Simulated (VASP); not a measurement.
# LuSe in VASP: a series of runs, part 3 of 3

VASP 6.6.1.

## (4) Single point, PBEsol

This run uses another cell than the first one, of 20.26 Å³/atom, 0.947 times its volume.

Contents of INCAR:

```
ALGO     = Normal         # electronic algorithm
EDIFF    = 1E-6           # SCF threshold, eV
ENCUT    = 520            # plane-wave cutoff, eV
GGA      = PS             # functional
ISIF     = 2              # what is computed and relaxed
ISMEAR   = 0              # smearing method
LASPH    = T              # aspherical terms in the spheres
LCHARG   = F              # write CHGCAR
LREAL    = F              # projectors in reciprocal space
LWAVE    = F              # write WAVECAR
NBANDS   = 22             # bands
NELM     = 60             # most SCF steps
PREC     = Accurate       # precision mode
SIGMA    = 0.15           # smearing width, eV
```

Contents of KPOINTS:

```
k-points
0
Gamma
  14 14 14
```

Contents of POSCAR:

```
LuSe
1.0
    0.0000000000      2.7016633059      2.7757765395
    2.7016633059      0.0000000000      2.7757765395
    2.7016633059      2.7016633059      0.0000000000
Lu Se
1 1
Direct
    0.5000000000      0.5000000000      0.5000000000
    0.0000000000      0.0000000000      0.0000000000
```

Potentials or basis: VASP PAW PBE potentials, release 64 (Lu, Se).

Started as:

```sh
$ cat potpaw_PBE.64/Lu/POTCAR potpaw_PBE.64/Se/POTCAR > POTCAR
$ mpirun -np 1 vasp_std > vasp.out
```

OUTCAR:

```text
EDIFF = 1E-6
   ENCUT = 520
   GGA = PS
   ISIF = 2
   ISMEAR = 0
   LASPH = T
   LREAL = F
   NELM = 60
   PREC = Accurate

 ion  position               nearest neighbor table
   1  0.500  0.500  0.500-   2 2.70   2 2.70   2 2.70   2 2.70   2 2.78   2 2.78
   2  0.000  0.000  0.000-   1 2.70   1 2.70   1 2.70   1 2.70   1 2.78   1 2.78

  LATTYP: Found a body centered tetragonal cell.
 ALAT       =     3.8207288882
 C/A-ratio  =     1.4530089000

  Lattice vectors:

 A1 = (  -2.7016633059,   0.0000000000,   2.7757765395)
 A2 = (   2.7016633059,   0.0000000000,   2.7757765395)
 A3 = (   0.0000000000,   2.7016633059,  -2.7757765395)

Analysis of symmetry for initial positions (statically):
=====================================================================
 Subroutine PRICEL returns:
 Original cell was already a primitive cell.

 Routine SETGRP: Setting up the symmetry group for a
 body centered tetragonal supercell.

 Subroutine GETGRP returns: Found 16 space group operations
 (whereof 16 operations were pure point group operations)
 out of a pool of 16 trial point group operations.

The static configuration has the point symmetry D_4h.

[... 153 lines left out ...]
 Free energy of the ion-electron system (eV)
  ---------------------------------------------------
  ext. energy  EPLUGINS =         0.00000000
  ---------------------------------------------------
  free energy    TOTEN  =       -11.97250054 eV

  energy without entropy =      -11.96175335  energy(sigma->0) =      -11.96712695

 E-fermi :   6.1844     XC(G=0): -11.5922

 val. band max:        6.1760783946   @ k =   0.3571   0.2143   0.1429
 cond. band min:       6.1870738750   @ k =   0.3571   0.1429   0.0714
 fundamental gap:      0.0109954804
 Fermi energy:         6.1843673816

 k-point     1 :       0.0000    0.0000    0.0000
  band No.  band energies     occupation
      1     -50.9431      2.00000
      2     -21.6283      2.00000
      3     -21.6283      2.00000
      4     -21.6253      2.00000
      5      -9.9477      2.00000
      6       0.0856      2.00000
[... 589 lines left out ...]
     21      11.7091      0.00000
     22      13.9625      0.00000

 [... further k-points ...]
[... 5 lines left out ...]
  --------------------------------------------------------------------------------------
  -------------------------------------------------------------------------------------
  Total        2.2503982      2.2503982      0.3838293      0.0000000     -0.0000000     -0.0000000
  in kB       88.9801233     88.9801233     15.1765060      0.0000000     -0.0000000     -0.0000000
  external PRESSURE =      64.3789175 kB  Pullay stress =       0.0000000 kB

 VOLUME and BASIS-vectors are now :
 -----------------------------------------------------------------------------
  energy-cutoff  :      520.00
  volume of cell :       40.52
      direct lattice vectors                 reciprocal lattice vectors
     0.000000000  2.701663306  2.775776539    -0.185071174  0.185071174  0.180129774
     2.701663306  0.000000000  2.775776539     0.185071174 -0.185071174  0.180129774
     2.701663306  2.701663306  0.000000000     0.185071174  0.185071174 -0.180129774

 POSITION                                       TOTAL-FORCE (eV/Angst)
 -----------------------------------------------------------------------------------
      2.70166      2.70166      2.77578        -0.000000     -0.000000      0.000000
      0.00000      0.00000      0.00000         0.000000      0.000000     -0.000000
 -----------------------------------------------------------------------------------
    total drift:                                0.000000     -0.000000      0.000000

  FREE ENERGIE OF THE ION-ELECTRON SYSTEM (eV)
  ---------------------------------------------------
  free  energy   TOTEN  =       -11.9725005419 eV

  energy  without entropy=      -11.9617533532  energy(sigma->0) =      -11.96712695
```

OSZICAR:

```text
N       E                     dE             d eps       ncg     rms          rms(c)
DAV:   1     0.141073567170E+03    0.14107E+03   -0.12469E+04 14470   0.440E+03
DAV:   2     0.149137183030E+01   -0.13958E+03   -0.13220E+03 12220   0.495E+02
DAV:   3    -0.116285802896E+02   -0.13120E+02   -0.12894E+02 14858   0.884E+01
DAV:   4    -0.121614236572E+02   -0.53284E+00   -0.52820E+00 15350   0.148E+01
DAV:   5    -0.121757701024E+02   -0.14346E-01   -0.14342E-01 13964   0.232E+00    0.654E+00
DAV:   6    -0.120049744274E+02    0.17080E+00   -0.38291E-01 18214   0.270E+01    0.367E+00
DAV:   7    -0.119753847869E+02    0.29590E-01   -0.15223E-01 16618   0.387E+00    0.977E-01
DAV:   8    -0.119725087941E+02    0.28760E-02   -0.13487E-02 17624   0.239E+00    0.138E-01
DAV:   9    -0.119724609119E+02    0.47882E-04   -0.12878E-03 17174   0.571E-01    0.738E-02
DAV:  10    -0.119725013916E+02   -0.40480E-04   -0.13591E-04 16684   0.186E-01    0.198E-02
DAV:  11    -0.119725005376E+02    0.85397E-06   -0.16269E-05 17734   0.938E-02    0.478E-03
DAV:  12    -0.119725005419E+02   -0.42628E-08   -0.18582E-06 11424   0.150E-02
   1 F= -.11972501E+02 E0= -.11967127E+02  d E =-.107472E-01
```

stdout:

```text
POSCAR found type information on POSCAR LuSe
 POSCAR found :  2 types and       2 ions
 scaLAPACK will be used
 -----------------------------------------------------------------------------
|                                                                             |
|                                                                             |
|     You enforced a specific xc type in the INCAR file but a different       |
|     I HOPE YOU KNOW WHAT YOU ARE DOING!                                     |
|                                                                             |
 -----------------------------------------------------------------------------

 LDA part: xc-table for (Slater+PW92), standard interpolation
 POSCAR, INCAR and KPOINTS ok, starting setup
 FFT: planning ... GRIDC
 FFT: planning ... GRID_SOFT
 FFT: planning ... GRID
 WAVECAR not read
 entering main loop
```

It took 1.9 min on 1 thread of AMD EPYC 9R45 (Zen 5), shared host; peak memory 0.33 GiB.

Results:

| Quantity | Value |
| --- | --- |
| Free energy | -11.9725 eV |
| Pressure | 6.4 GPa |

Stress tensor (GPa, compression positive):
```
8.90 0.00 0.00
0.00 8.90 0.00
0.00 0.00 1.52
```

Levels at points of the mesh, in eV from the Fermi level:
```csv
k point,band 12,band 13,band 14,band 15,band 16,band 17,band 18,band 19,band 20,band 21
"(0.00, 0.00, 0.00)",-5.87,-2.85,-2.76,-2.76,-0.48,-0.21,-0.21,0.40,0.79,1.05
"(0.50, 0.00, 0.00)",-5.87,-5.87,-5.34,-5.33,1.76,2.84,2.86,2.98,5.70,6.03
"(0.50, 0.50, 0.00)",-5.91,-5.87,-3.86,-3.86,-2.63,1.55,2.03,4.09,4.09,4.65
"(0.50, 0.00, 0.50)",-5.90,-5.87,-4.01,-4.01,-2.64,1.43,2.16,3.94,4.18,4.77
```

Caveat: the PAW data sets were made with another functional, which shifts forces and pressure a little; spin-orbit coupling is left out, which moves the levels of the heavy elements.

## (5) Summary

| cell | gap on the mesh (eV) | pressure (GPa) |
| --- | --- | --- |
| a = 3.926 Å, angles 60.0°, 2 atoms | none | 0.5 |
| a = 3.848, b = 3.848, c = 3.769 Å, angles 60.7, 60.7, 58.6°, 2 atoms | none | 10.3 |
| a = 3.873, b = 3.873, c = 3.821 Å, angles 60.4, 60.4, 59.1°, 2 atoms | none | 6.4 |

Alike in all rows: task single point; level PBEsol; potentials or basis VASP PAW PBE potentials, release 64 (Lu, Se); no spin polarisation; k mesh 14 × 14 × 14; cutoff (eV) 520; smearing gaussian 0.15 eV.

Caveats: the PAW data sets were made with another functional, which shifts forces and pressure a little; spin-orbit coupling is left out, which moves the levels of the heavy elements.

Absolute energies hang on the potentials; compare differences alone.
